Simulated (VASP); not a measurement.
## free-standing triangular Nb monolayer, spacing 3.069 A: U from linear response

Aim: the Hubbard U of free-standing triangular Nb monolayer, spacing 3.069 A from the response of a shell to a shift of its potential.

Main program and level: VASP 6.6.1; PBE, spin-polarised from an antiferromagnetic start; plane waves and PAW (Nb_pv, Nb_pv), in the first sound run; inputs show where later runs differ.

Report form: the programs' logs are mostly left out.

## Step 1: Set-up

The cell holds 4 atoms: 4 Nb. Cell: a = 6.138 Å, b = 6.138 Å, c = 14.000 Å, α = 90.0°, β = 90.0°, γ = 120.0°. It derives from Nb (free-standing triangular Nb monolayer, spacing 3.069 A), repeated 2×2×1. model lattice. Vacuum lies along c.

## Step 2: Ground state

The shifted atom is typed as a species of its own, and density and orbitals are saved as the common start.

Contents of INCAR:

```
SYSTEM = Nb
PREC = Normal
ENCUT = 350
EDIFF = 1E-06
NELM = 150
ISMEAR = 0
SIGMA = 0.1
LREAL = .FALSE.
ALGO = Normal
GGA = PE
NBANDS = 36
ISPIN = 2
MAGMOM = 1 -1 1 -1
LMAXMIX = 4
LORBIT = 11
LWAVE = .TRUE.
LCHARG = .TRUE.
KPAR = 2
AMIX = 0.2
BMIX = 1E-04
AMIX_MAG = 0.8
BMIX_MAG = 1E-04
```

Contents of POSCAR:

```
Nb
1.0
    6.1380000000      0.0000000000      0.0000000000
   -3.0690000000      5.3156640000      0.0000000000
    0.0000000000      0.0000000000     14.0000000000
Nb Nb
1 3
Direct
    0.0000000000      0.0000000000      0.5000000000
    0.0000000000      0.5000000000      0.5000000000
    0.5000000000      0.0000000000      0.5000000000
    0.5000000000      0.5000000000      0.5000000000
```

Contents of KPOINTS:

```
Automatic mesh
0
Gamma
4 4 1
0 0 0
```

Potentials, in the order of the species: Nb_pv and Nb_pv (PBE family, release 64).

Command:

```sh
mpirun -np 2 vasp_std
```

Run time: 67 s. Hardware: 2 MPI ranks of AMD EPYC 7R43, shared host; peak memory 0.56 GiB; 2.2 min of CPU time.

Numbers from this step:

```yaml
electronic_cycles: 21
electrons: 44
free_energy_toten: -29.17 eV
energy_at_zero_smearing: -29.15 eV
fermi_energy: -2.902 eV
moment_of_the_cell_from_the_last_line_of_the_log: 0.0186 μB
metallic: yes
```

Spin moment in the PAW sphere by atom:

```
atom  spin moment in the PAW sphere (μB)
 Nb1                              0.0070
 Nb2                              0.0000
 Nb3                              0.0070
 Nb4                              0.0000
```

## Step 3: Shifted potential, frozen density, alpha -0.2

This step: PBE, with a shift of one shell's potential, spin-polarised from an antiferromagnetic start; plane waves and PAW (Nb_pv, Nb_pv) (VASP 6.6.1).

With the density held, the shell's charge shows the bare response.

INCAR: that of step 2 with these lines changed.

```diff
@@ -15,4 +15,4 @@
 LORBIT = 11
-LWAVE = .TRUE.
-LCHARG = .TRUE.
+LWAVE = .FALSE.
+LCHARG = .FALSE.
 KPAR = 2
@@ -22 +22,7 @@
 BMIX_MAG = 1E-04
+LDAU = .TRUE.
+LDAUTYPE = 3
+LDAUL = 2 -1
+LDAUU = -0.2 0
+LDAUJ = -0.2 0
+ICHARG = 11
```

POSCAR is that of step 2.

KPOINTS is that of step 2.

The run starts from files that an earlier step left in the folder.

Command:

```sh
mpirun -np 2 vasp_std
```

Elapsed: 15 s, on 2 MPI ranks; peak memory 0.51 GiB; 28 s of CPU time.

Numbers from this step:

```yaml
electronic_cycles: 4
free_energy_toten: -28.64 eV
energy_at_zero_smearing: -28.63 eV
fermi_energy: -2.873 eV
```

Energy at zero smearing: -28.62731 eV.

## Step 4: Shifted potential, relaxed density, alpha -0.2

With self-consistency the other electrons screen the shift.

INCAR: that of step 3 with these lines changed.

```diff
@@ -27,2 +27 @@
 LDAUJ = -0.2 0
-ICHARG = 11
```

POSCAR is that of step 3.

KPOINTS is that of step 3.

Command:

```sh
mpirun -np 2 vasp_std
```

Run time: 47 s. Hardware: 2 MPI ranks; peak memory 0.55 GiB.

This step gave:

| Quantity | Value |
| --- | --- |
| electronic cycles | 15 |
| free energy (TOTEN) | -28.62 eV |
| energy at zero smearing | -28.61 eV |
| Fermi energy | -2.894 eV |
| moment of the cell, from the last line of the log | 0 μB |

The total moment is the log's last value; OUTCAR's line is one cycle older.

Energy at zero smearing: -28.60640 eV.

## Step 5: Shifted potential, frozen density, alpha -0.1

INCAR: that of step 4 with these lines changed.

```diff
@@ -25,3 +25,4 @@
 LDAUL = 2 -1
-LDAUU = -0.2 0
-LDAUJ = -0.2 0
+LDAUU = -0.1 0
+LDAUJ = -0.1 0
+ICHARG = 11
```

POSCAR is that of step 4.

KPOINTS is that of step 4.

The run starts from files that an earlier step left in the folder.

Command:

```sh
mpirun -np 2 vasp_std
```

The job ended after 13 s (2 MPI ranks; peak memory 0.51 GiB).

Numbers from this step:

```yaml
electronic_cycles: 3
free_energy_toten: -28.90 eV
energy_at_zero_smearing: -28.88 eV
fermi_energy: -2.888 eV
moment_of_the_cell_from_the_last_line_of_the_log: 0.0186 μB
```

Energy at zero smearing: -28.88344 eV.

## Step 6: Shifted potential, relaxed density, alpha -0.1

INCAR: that of step 5 with these lines changed.

```diff
@@ -27,2 +27 @@
 LDAUJ = -0.1 0
-ICHARG = 11
```

POSCAR is that of step 5.

KPOINTS is that of step 5.

Command:

```sh
mpirun -np 2 vasp_std
```

It took 50 s on 2 MPI ranks; peak memory 0.56 GiB.

This step gave:

```yaml
electronic_cycles: 17
free_energy_toten: -28.89 eV
fermi_energy: -2.898 eV
moment_of_the_cell_from_the_last_line_of_the_log: 0 μB
```

Energy at zero smearing: -28.87810 eV.

## Step 7: Shifted potential, frozen density, alpha 0.1

INCAR: that of step 6 with these lines changed.

```diff
@@ -25,3 +25,4 @@
 LDAUL = 2 -1
-LDAUU = -0.1 0
-LDAUJ = -0.1 0
+LDAUU = 0.1 0
+LDAUJ = 0.1 0
+ICHARG = 11
```

POSCAR is that of step 6.

KPOINTS is that of step 6.

The WAVECAR or CHGCAR of an earlier step is read.

Command:

```sh
mpirun -np 2 vasp_std
```

The job ended after 18 s (2 MPI ranks; peak memory 0.51 GiB; 35 s of CPU time).

Energy at zero smearing: -29.44284 eV.

## Step 8: Shifted potential, relaxed density, alpha 0.1

INCAR: that of step 7 with these lines changed.

```diff
@@ -27,2 +27 @@
 LDAUJ = 0.1 0
-ICHARG = 11
```

POSCAR is that of step 7.

KPOINTS is that of step 7.

Command:

```sh
mpirun -np 2 vasp_std
```

Elapsed: 47 s, on 2 MPI ranks; peak memory 0.55 GiB; 93 s of CPU time.

Energy at zero smearing: -29.43715 eV.

## Step 9: Shifted potential, frozen density, alpha 0.2

INCAR: that of step 8 with these lines changed.

```diff
@@ -25,3 +25,4 @@
 LDAUL = 2 -1
-LDAUU = 0.1 0
-LDAUJ = 0.1 0
+LDAUU = 0.2 0
+LDAUJ = 0.2 0
+ICHARG = 11
```

POSCAR is that of step 8.

KPOINTS is that of step 8.

The run starts from files that an earlier step left in the folder.

Command:

```sh
mpirun -np 2 vasp_std
```

Wall time 15 s (2 MPI ranks); peak memory 0.51 GiB; 28 s of CPU time.

Energy at zero smearing: -29.74849 eV.

## Step 10: Shifted potential, relaxed density, alpha 0.2

INCAR: that of step 9 with these lines changed.

```diff
@@ -27,2 +27 @@
 LDAUJ = 0.2 0
-ICHARG = 11
```

POSCAR is that of step 9.

KPOINTS is that of step 9.

Command:

```sh
mpirun -np 2 vasp_std
```

It took 55 s on 2 MPI ranks; peak memory 0.55 GiB; 1.8 min of CPU time.

Energy at zero smearing: -29.72512 eV.

## Step 11: Summary

This step: linear-response U, PBE; plane waves and PAW (VASP 6.6.1).

Derived from the runs above.

This step gave:

```
bare response          : 1.673 e/eV
screened response      : 0.5220 e/eV
U from linear response : 1.318 eV
```

Table of electrons in the shell of the shifted atom by potential shift:

```csv
potential shift (eV),frozen density (e),relaxed density (e)
-0.200,2.46,2.67
-0.100,2.60,2.71
0.000,2.77,2.77
0.100,2.94,2.82
0.200,3.12,2.88
```

## Step 12: Summary of results

```json
{
  "U from linear response": "1.32 eV",
  "bare response": "1.67 e/eV",
  "screened response": "0.522 e/eV"
}
```

Linear response gives U = 1.3 eV for the d shell of Nb. U = 1/χ − 1/χ₀, with χ the screened and χ₀ the bare slope of the shell's charge; in this program a positive shift raises the charge. The charges are printed to three decimals, which adds noise to both slopes. The value belongs to this projector sphere, magnetic state and cell; a small cell changes it, since the images are shifted too. The bare response exceeds the screened one, as it must for a positive U.

[Lines on the potential files, build, host, timing and source positions are cut from VASP's logs without a mark.]

[Logs are printed without paths, hosts, clocks, repeated set-up lines and the standing remarks that a program may print on its own settings, such as how far it seeks lower states.]

[Hosts, paths, dates, database ids (printed as entryN), source tags and the programs' standing remarks are cut or masked in the printed files.]

[Runs that stopped without an error message from VASP are left out.]

[In band tables of VASP the shares of atoms and orbitals are scaled to a sum of 1 inside the atoms' spheres.]
